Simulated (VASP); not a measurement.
## A VASP study of FeSi2 (Linzhiite) (PBEsol + U): structure first, properties next

What structure does FeSi2 (Linzhiite) take at this level, and what are its properties? The steps: first try, full relaxation (PBEsol + U), second relaxation, density, ELF and potential (PBEsol + U), bands along the symmetry lines (PBEsol + U), total and projected DOS (PBEsol + U), zone-centre phonons (PBEsol + U) and band structure (PBEsol + U), changed input. The start is a cell from a database of measured crystal structures.

Program: VASP 6.6.1. Level of theory: PBEsol, DFT+U (Fe d 3 eV), spin-polarised from a ferromagnetic start (one magnetic atom a cell); plane waves and PAW (Fe, Si), in the first sound run; inputs show where later runs differ. Results are calculated unless marked as measured.

## (1) Set-up

Symmetry: P4/mmm, No. 123, tetragonal system. Conventional cell: a = 2.684 Å, b = 2.684 Å, c = 5.128 Å, α = 90.00°, β = 90.00°, γ = 90.00°. Nearest to Fe lie 8 Si at 2.35 Å. Nearest to Si lie 4 Fe at 2.35 Å and 1 Si at 2.36 Å. Farther neighbours are not listed.

As a file:

```cif
data_structure
_symmetry_space_group_name_H-M 'P 1'
_symmetry_Int_Tables_number 1
_cell_length_a 2.6840
_cell_length_b 2.6840
_cell_length_c 5.1280
_cell_angle_alpha 90.000
_cell_angle_beta 90.000
_cell_angle_gamma 90.000
_cell_volume 36.94
loop_
_atom_site_label
_atom_site_type_symbol
_atom_site_fract_x
_atom_site_fract_y
_atom_site_fract_z
_atom_site_occupancy
Fe1 Fe 0.00000 0.00000 0.00000 1
Si2 Si 0.50000 0.50000 0.27000 1
Si3 Si 0.50000 0.50000 0.73000 1
```

## (2) First try

This run is made with a changed input; what comes of it follows.

File INCAR:

```
SYSTEM = FeSi2
PREC = Accurate
ENCUT = 400
EDIFF = 1E-06
NELM = 4
ISMEAR = 0
SIGMA = 0.05
LREAL = .FALSE.
ALGO = Normal
GGA = PS
NBANDS = 15
ISPIN = 2
MAGMOM = 3 0 0
LDAU = .TRUE.
LDAUTYPE = 2
LDAUL = 2 -1
LDAUU = 3 0
LDAUJ = 0 0
LDAUPRINT = 1
LASPH = .TRUE.
LMAXMIX = 4
LORBIT = 11
LWAVE = .FALSE.
LCHARG = .FALSE.
KPAR = 2
IBRION = 2
NSW = 30
ISIF = 3
EDIFFG = -0.01
```

File POSCAR:

```
FeSi2
1.0
    2.6840000000      0.0000000000      0.0000000000
    0.0000000000      2.6840000000      0.0000000000
    0.0000000000      0.0000000000      5.1280000000
Fe Si
1 2
Direct
    0.0000000000      0.0000000000      0.0000000000
    0.5000000000      0.5000000000      0.2700000000
    0.5000000000      0.5000000000      0.7300000000
```

File KPOINTS:

```
Automatic mesh
0
Gamma
8 8 5
0 0 0
```

PAW data sets: Fe and Si (PBE family, release 64).

Command:

```
> mpirun -np 2 vasp_std
```

What it wrote:

```text
[banner, memory and clock lines left out]
running    2 mpi-ranks, on    1 nodes
[...]
|                                                                             |
|               ----> ADVICE to this user running VASP <----                  |
|                                                                             |
|     You enforced a specific xc type in the INCAR file but a different       |
|     [... a line on the potential file left out ...]
|     I HOPE YOU KNOW WHAT YOU ARE DOING!                                     |
|                                                                             |

 LDA part: xc-table for (Slater+PW92), standard interpolation
 POSCAR, INCAR and KPOINTS ok, starting setup
[...]
entering main loop
       N       E                     dE             d eps       ncg     rms          rms(c)
DAV:   1     0.502369529322E+02    0.50237E+02   -0.59081E+03  2764   0.845E+02
DAV:   2    -0.169571075166E+02   -0.67194E+02   -0.60266E+02  2889   0.182E+02
DAV:   3    -0.195940868767E+02   -0.26370E+01   -0.25684E+01  3589   0.405E+01
DAV:   4    -0.196415619824E+02   -0.47475E-01   -0.47414E-01  3156   0.524E+00
|                                                                             |
|           W    W    AA    RRRRR   N    N  II  N    N   GGGG   !!!           |
|           W    W   A  A   R    R  NN   N  II  NN   N  G    G  !!!           |
|           W    W  A    A  R    R  N N  N  II  N N  N  G       !!!           |
|           W WW W  AAAAAA  RRRRR   N  N N  II  N  N N  G  GGG   !            |
|           WW  WW  A    A  R   R   N   NN  II  N   NN  G    G                |
|           W    W  A    A  R    R  N    N  II  N    N   GGGG   !!!           |
|                                                                             |
|     The electronic self-consistency was not achieved in the given           |
|     number of steps (NELM). The forces and other quantities evaluated       |
|     might not be reliable so examine the results carefully. If you find     |
|     spurious results, we suggest increasing NELM, if you were close to      |
|     convergence or switching to a different ALGO or adjusting the           |
|     density mixing parameters otherwise.                                    |
|                                                                             |

   1 F= -.19641562E+02 E0= -.19639949E+02  d E =-.196416E+02  mag=     1.7075
[...]
|                                                                             |
|     EEEEEEE  RRRRRR   RRRRRR   OOOOOOO  RRRRRR      ###     ###     ###     |
|     E        R     R  R     R  O     O  R     R     ###     ###     ###     |
|     E        R     R  R     R  O     O  R     R     ###     ###     ###     |
|     EEEEE    RRRRRR   RRRRRR   O     O  RRRRRR       #       #       #      |
|     E        R   R    R   R    O     O  R   R                               |
|     E        R    R   R    R   O     O  R    R      ###     ###     ###     |
|     EEEEEEE  R     R  R     R  OOOOOOO  R     R     ###     ###     ###     |
|                                                                             |
|     Orbital orthonormalization failed in the inversion of matrix            |
|     LAPACK: Routine ZPOTRF failed! kpoint: 1 spin: 1                        |
|                                                                             |
|     Possible solutions for this issue are:                                  |
|     - Please check whether the atoms are too close to each other.           |
|     - Decreasing POTIM might help during relaxations or MDs.                |
|     - Deleting CHGCAR or WAVECAR if incompatible with the structure.        |
|     - Try calculating without symmetrizing (ISYM = 0 or ISYM = -1).         |
|     - As last resort: using a different PAW for some of the atoms.          |
|                                                                             |
|       ---->  I REFUSE TO CONTINUE WITH THIS SICK JOB ... BYE!!! <----       |
|                                                                             |

1
1
```

Elapsed: 9 s, on 2 MPI ranks of AMD EPYC 7R43, shared host.

Lines that name or quote the potential files are left out of all logs, and their timing lines are given in words.

The run ended with an error.

VASP's message: “Orbital orthonormalization failed in the inversion of matrix LAPACK: Routine ZPOTRF failed! kpoint: 1 spin: 1”. No number of this run is used.

Settings moved from the usual: NELM = 4 and NSW = 30.

## (3) Full relaxation (PBEsol + U)

The start need not lie at this functional's minimum. ISIF = 3 frees volume, shape and positions, and EDIFFG sets the threshold on forces and stress at which the search stops.

Changes to INCAR since step 2:

```diff
@@ -4,3 +4,3 @@
 EDIFF = 1E-06
-NELM = 4
+NELM = 100
 ISMEAR = 0
@@ -26,3 +26,3 @@
 IBRION = 2
-NSW = 30
+NSW = 60
 ISIF = 3
```

POSCAR is that of step 2.

KPOINTS is that of step 2.

Command:

```
> mpirun -np 2 vasp_std
```

What it wrote:

```text
[banner, memory and clock lines left out]
running    2 mpi-ranks, on    1 nodes
 distrk:  each k-point on    1 cores,    2 groups
 distr:  one band on    1 cores,    1 groups

 POSCAR found type information on POSCAR FeSi
 POSCAR found :  2 types and       3 ions
 [... a notice as in an earlier step ...]

 LDA part: xc-table for (Slater+PW92), standard interpolation
 POSCAR, INCAR and KPOINTS ok, starting setup
 FFT: planning ... GRIDC
 FFT: planning ... GRID_SOFT
 FFT: planning ... GRID
 WAVECAR not read
 entering main loop
       N       E                     dE             d eps       ncg     rms          rms(c)
[... 4 cycles as in an earlier step ...]
DAV:   5    -0.196427859396E+02   -0.12240E-02   -0.12238E-02  3613   0.880E-01    0.185E+01
DAV:   6    -0.218602806972E+02   -0.22175E+01   -0.17271E+01  3412   0.868E+01    0.162E+01
DAV:   7    -0.186836569952E+02    0.31766E+01   -0.95486E+00  3536   0.746E+01    0.583E+00
DAV:   8    -0.186805225352E+02    0.31345E-02   -0.49293E-01  3479   0.599E+00    0.274E+00
DAV:   9    -0.187327034159E+02   -0.52181E-01   -0.70147E-02  3654   0.372E+00    0.219E+00
DAV:  10    -0.187630017990E+02   -0.30298E-01   -0.10280E-02  4055   0.134E+00    0.206E+00
DAV:  11    -0.188067557327E+02   -0.43754E-01   -0.20892E-01  4039   0.852E+00    0.666E-01
DAV:  12    -0.188196819018E+02   -0.12926E-01   -0.24054E-02  3914   0.207E+00    0.424E-01
DAV:  13    -0.188219112398E+02   -0.22293E-02   -0.21155E-03  4168   0.721E-01    0.380E-01
DAV:  14    -0.188304148141E+02   -0.85036E-02   -0.73269E-03  4039   0.159E+00    0.429E-01
DAV:  15    -0.188321269329E+02   -0.17121E-02   -0.17650E-03  3899   0.584E-01    0.322E-01
DAV:  16    -0.188321610045E+02   -0.34072E-04   -0.33950E-04  3804   0.330E-01    0.246E-01
DAV:  17    -0.188331231114E+02   -0.96211E-03   -0.48745E-04  4023   0.421E-01    0.150E-01
DAV:  18    -0.188334092275E+02   -0.28612E-03   -0.39286E-04  4015   0.365E-01    0.491E-02
DAV:  19    -0.188334440074E+02   -0.34780E-04   -0.55239E-05  3929   0.738E-02    0.307E-02
DAV:  20    -0.188334530111E+02   -0.90037E-05   -0.65881E-06  3996   0.488E-02    0.147E-02
DAV:  21    -0.188334567115E+02   -0.37004E-05   -0.26644E-06  3115   0.274E-02    0.522E-03
DAV:  22    -0.188334574430E+02   -0.73156E-06   -0.12657E-06  1915   0.172E-02
   1 F= -.18833457E+02 E0= -.18833279E+02  d E =-.188335E+02  mag=    -0.2021
 curvature:   0.00 expect dE= 0.000E+00 dE for cont linesearch  0.000E+00
 trial: gam= 0.00000 g(F)=  0.210E-04 g(S)=  0.616E-01 ort = 0.000E+00 (trialstep = 0.100E+01)
 search vector abs. value=  0.616E-01
 bond charge predicted
       N       E                     dE             d eps       ncg     rms          rms(c)
DAV:   1    -0.192343647212E+02   -0.40091E+00   -0.46846E+00  2910   0.402E+01    0.705E+00
DAV:   2    -0.200318327911E+02   -0.79747E+00   -0.40813E+00  3441   0.542E+01    0.944E+00
DAV:   3    -0.188374931860E+02    0.11943E+01   -0.25453E+00  3544   0.426E+01    0.145E+00
DAV:   4    -0.188275422346E+02    0.99510E-02   -0.10500E-01  3365   0.298E+00    0.635E-01
DAV:   5    -0.188245249726E+02    0.30173E-02   -0.69958E-03  3867   0.162E+00    0.275E-01
DAV:   6    -0.188250531831E+02   -0.52821E-03   -0.12271E-03  3909   0.536E-01    0.126E-01
DAV:   7    -0.188252064308E+02   -0.15325E-03   -0.41970E-04  4009   0.303E-01    0.681E-02
DAV:   8    -0.188252539832E+02   -0.47552E-04   -0.42845E-05  3782   0.677E-02    0.384E-02
DAV:   9    -0.188252762010E+02   -0.22218E-04   -0.23016E-05  3641   0.858E-02    0.194E-02
DAV:  10    -0.188252792672E+02   -0.30662E-05   -0.30713E-06  2703   0.173E-02    0.832E-03
DAV:  11    -0.188252793878E+02   -0.12058E-06   -0.68828E-07  1737   0.147E-02
   2 F= -.18825279E+02 E0= -.18825051E+02  d E =0.817806E-02  mag=    -0.1998
[...]
3 F= -.18847558E+02 E0= -.18847368E+02  d E =-.141005E-01  mag=    -0.2011
[...]
4 F= -.18847557E+02 E0= -.18847366E+02  d E =-.140994E-01  mag=    -0.2011
[...]
5 F= -.18848084E+02 E0= -.18847853E+02  d E =-.527277E-03  mag=    -0.1997
[...]
6 F= -.18848094E+02 E0= -.18847870E+02  d E =-.537290E-03  mag=    -0.1999
 curvature:  -0.40 expect dE=-0.247E-04 dE for cont linesearch -0.254E-07
 trial: gam= 0.02271 g(F)=  0.642E-05 g(S)=  0.560E-04 ort = 0.955E-05 (trialstep = 0.868E+00)
 search vector abs. value=  0.636E-04
 bond charge predicted
       N       E                     dE             d eps       ncg     rms          rms(c)
DAV:   1    -0.188482687164E+02   -0.17382E-03   -0.20122E-03  3453   0.669E-01    0.111E-01
DAV:   2    -0.188485663882E+02   -0.29767E-03   -0.16458E-03  3550   0.107E+00    0.194E-01
DAV:   3    -0.188481126972E+02    0.45369E-03   -0.75587E-04  3520   0.739E-01    0.205E-02
DAV:   4    -0.188481077025E+02    0.49947E-05   -0.27532E-05  2830   0.391E-02    0.108E-02
DAV:   5    -0.188481070278E+02    0.67462E-06   -0.14704E-06  2411   0.191E-02
   7 F= -.18848107E+02 E0= -.18847873E+02  d E =-.128669E-04  mag=    -0.1996
 trial-energy change:   -0.000013  1 .order   -0.000016   -0.000054    0.000023
 step:   0.6080(harm=  0.6080)  dis= 0.00017  next Energy=   -18.848113 (dE=-0.190E-04)
 reached required accuracy - stopping structural energy minimisation
```

Run time: 99 s. Hardware: 2 MPI ranks; peak memory 0.25 GiB; 3.3 min of CPU time.

[end of part 1 of 8]

[Lines on the potential files, build, host, timing and source positions are cut from VASP's logs without a mark.]

[Logs are printed without paths, hosts, clocks, repeated set-up lines and the standing remarks that a program may print on its own settings, such as how far it seeks lower states.]

[Hosts, paths, dates, database ids (printed as entryN), source tags and the programs' standing remarks are cut or masked in the printed files.]

[A measured line is paired with the nearest computed mode of its activity, which favours agreement.]

[In band tables of VASP the shares of atoms and orbitals are scaled to a sum of 1 inside the atoms' spheres.]
